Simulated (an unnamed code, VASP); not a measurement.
# Hf2CS2 (Hf2CS2 MXene, 1 layer) in two plane-wave programs, part 2 of 2

Aim: how closely do two programs agree when they are given the same cell, functional and k mesh? The structure shown is the start of the unnamed-code relaxation below; VASP solves that cell, so the two are compared at the walk's first step.

VASP 6.6.1 and the unnamed code.

So far: The structure; the unnamed code: relaxation, PBE; VASP: single point, PBE, start cell.

## Step 3: VASP: single point, PBE, start cell (continued)

Level of this step: PBE; plane waves and PAW (S, Hf_pv, C) (VASP).

Numbers of over 12 decimals in the logs are rounded to 6 here.

OUTCAR, selected parts (step 3):

```text
ion  position               nearest neighbor table
   1  0.333  0.667  0.390-   3 2.62   3 2.62   3 2.63
   2  0.667  0.333  0.610-   4 2.63   4 2.63   4 2.63
   3  0.667  0.333  0.454-   5 2.30   5 2.30   5 2.30   1 2.62   1 2.62   1 2.63   4 3.22   4 3.22
                             4 3.22
   4  0.333  0.667  0.546-   5 2.30   5 2.30   5 2.30   2 2.63   2 2.63   2 2.63   3 3.22   3 3.22
                             3 3.22
   5  0.000  0.000  0.500-   4 2.30   3 2.30   4 2.30   4 2.30   3 2.30   3 2.30

  LATTYP: Found a hexagonal cell.
 ALAT       =     3.2890000000
 C/A-ratio  =     8.5802064457

 Subroutine GETGRP returns: Found 12 space group operations
 (whereof 12 operations were pure point group operations)

The static configuration has the point symmetry D_3d.

 Found     19 irreducible k-points:

   k-points           NKPTS =     19   k-points in BZ     NKDIM =     19   number of bands    NBANDS=     24

   dimension x,y,z NGX =    24 NGY =   24 NGZ =  210
   dimension x,y,z NGXF=    48 NGYF=   48 NGZF=  420

   ENCUT  =  520.0 eV  38.22 Ry    6.18 a.u.   6.12  6.12 52.47*2*pi/ulx,y,z

   NELECT =      36.0000    total number of electrons

 k-points in reciprocal lattice and weights: Automatic mesh
   0.00000000  0.00000000  0.00000000       0.007
   0.08333333  0.00000000  0.00000000       0.042
   0.16666667  0.00000000  0.00000000       0.042
   0.25000000  0.00000000  0.00000000       0.042
   0.33333333  0.00000000  0.00000000       0.042
   0.41666667  0.00000000  0.00000000       0.042
   0.50000000  0.00000000  0.00000000       0.021
   0.08333333  0.08333333  0.00000000       0.042
   0.16666667  0.08333333  0.00000000       0.083
[...]
0.33333333  0.25000000  0.00000000       0.083
   0.33333333  0.33333333  0.00000000       0.014

 dipolmoment           0.000000      0.000000      0.000009 electrons x Angstroem

 average (electrostatic) potential at core
       1 -93.3104       2 -93.3102       3 -44.4667       4 -44.4666       5 -56.5249

 E-fermi :  -2.5982

 k-point     1 :       0.0000    0.0000    0.0000
  band No.  band energies     occupation
    ...
     12      -5.2426      2.00000
     13      -5.2426      2.00000
     14      -4.0747      2.00000
     15      -2.8061      1.96924
     16      -2.8061      1.96924
     17      -1.7256      0.00000
     18      -1.7256      0.00000
     19      -1.4474      0.00000
     20      -0.8710      0.00000
     21      -0.8710      0.00000
    ...

 k-point     2 :       0.0833    0.0000    0.0000
  band No.  band energies     occupation
    ...
     12      -5.1992      2.00000
     13      -4.9567      2.00000
     14      -4.2509      2.00000
     15      -3.0738      1.99985
     16      -2.8243      1.97851
     17      -2.4766      0.16160
     18      -2.0620      0.00004
     19      -1.4021      0.00000
     20      -0.8223      0.00000
     21      -0.5848      0.00000
    ...

 k-point     3 :       0.1667    0.0000    0.0000
  band No.  band energies     occupation
    ...
     13      -4.8698      2.00000
     14      -4.6307      2.00000
     15      -3.7704      2.00000
     16      -3.4788      2.00000
     17      -2.9475      1.99815
     18      -2.4898      0.20537
     19      -1.8867      0.00000
     20      -0.5750      0.00000
     21      -0.1139      0.00000
     22       0.9037      0.00000
    ...

  Total        3.5651547      3.5651558     -5.7554137     -0.0000000      0.0000000      0.0000000
  in kB       21.6057278     21.6057346    -34.8792444     -0.0000000      0.0000000      0.0000000
  external PRESSURE =       2.7774060 kB  Pullay stress =       0.0000000 kB

  energy-cutoff  :      520.00
  volume of cell :      264.37
      direct lattice vectors                 reciprocal lattice vectors
     3.289000000  0.000000000  0.000000000     0.304043782  0.175539732  0.000000000
    -1.644500000  2.848358000  0.000000000     0.000000000  0.351079464  0.000000000
     0.000000000  0.000000000 28.220299000     0.000000000  0.000000000  0.035435486

 POSITION                                       TOTAL-FORCE (eV/Angst)
 -----------------------------------------------------------------------------------
     -0.00000      1.89890     11.00000         0.000000      0.000000      1.758671
      1.64450      0.94945     17.22030        -0.000000     -0.000000     -1.758671
      1.64450      0.94945     12.81240        -0.000000      0.000000     -2.006707
     -0.00000      1.89890     15.40790        -0.000000     -0.000000      2.006707
      0.00000      0.00000     14.11015        -0.000000      0.000000      0.000000
 -----------------------------------------------------------------------------------
    total drift:                               -0.000000      0.000000      0.001269

  FREE ENERGIE OF THE ION-ELECTRON SYSTEM (eV)
  ---------------------------------------------------
  free  energy   TOTEN  =       -42.8523102237 eV

  energy  without entropy=      -42.8344230297  energy(sigma->0) =      -42.84336663

 vacuum level on the upper side and lower side of the slab         3.525         3.525

 total charge
# of ion       s       p       d       tot
------------------------------------------
    1        1.365   2.314   0.000   3.679
    2        1.365   2.314   0.000   3.679
    3        0.312   6.578   1.619   8.509
    4        0.312   6.578   1.619   8.509
    5        0.874   1.534   0.000   2.408
--------------------------------------------------
tot          4.229  19.318   3.238  26.784

[... 3 further parts left out ...]
```

## Step 4: Differences

Known differences besides the potentials themselves: the data sets hold 68 valence electrons in the unnamed code (on its default PAW (the set named soft_2) files) and 36 in VASP; the cutoff is 420 eV in the unnamed code and 520 eV in VASP. Total energies have different zeros and are not compared.

Forces (eV/Å; atoms numbered as in POSCAR):

| atom | unnamed code x, y, z | VASP x, y, z |
| --- | --- | --- |
| S1 | 0.000, 0.000, 1.711 | 0.000, 0.000, 1.759 |
| S2 | 0.000, 0.000, -1.711 | 0.000, 0.000, -1.759 |
| Hf3 | 0.000, 0.000, -2.008 | 0.000, 0.000, -2.007 |
| Hf4 | 0.000, 0.000, 2.008 | 0.000, 0.000, 2.007 |
| C5 | 0.000, 0.000, 0.000 | 0.000, 0.000, 0.000 |

The forces differ by 18 meV/Å r.m.s., which is 1.8 % of the r.m.s. force of 0.974 eV/Å (both taken over all components). Where the cell holds vacuum, a pressure given here is an average over it and none of the material.

## Step 5: What came out

| Property | Result |
| --- | --- |
| r.m.s. force difference (single point, PBE, start cell) | 1.8 % of the r.m.s. force |

**Reading.** The r.m.s. force difference is 1.8 % of the r.m.s. force (single point, PBE, start cell), within the 3 % picked in this series as the mark of a large difference. The data sets hold unlike numbers of valence electrons (68 in the unnamed code and 36 in VASP), so part of the differences may come from the potentials. How closely two codes agree says nothing of how well the functional describes the real material.

Measured cost of the runs behind these results (PBE, Hf2CS2, 5 atoms, k-mesh 12×12×1), on shared hosts:

| program | run | cutoff | hardware | wall time |
| --- | --- | --- | --- | --- |
| VASP | SCF | 520 eV | 2 MPI ranks of Intel Xeon Platinum 8488C (Sapphire Rapids) | not given |
| unnamed code | cell relaxation | 420 eV | 4 threads of Arm Neoverse V2 | 30 s |

[Lines on the potential files, build, host, timing and source positions are cut from VASP's logs without a mark.]

[Logs are printed without paths, hosts, clocks, repeated set-up lines and the standing remarks that a program may print on its own settings, such as how far it seeks lower states.]

[Hosts, paths, dates, database ids (printed as entryN), source tags and the programs' standing remarks are cut or masked in the printed files.]

[VASP runs that did not converge can be left out without a line of their own.]
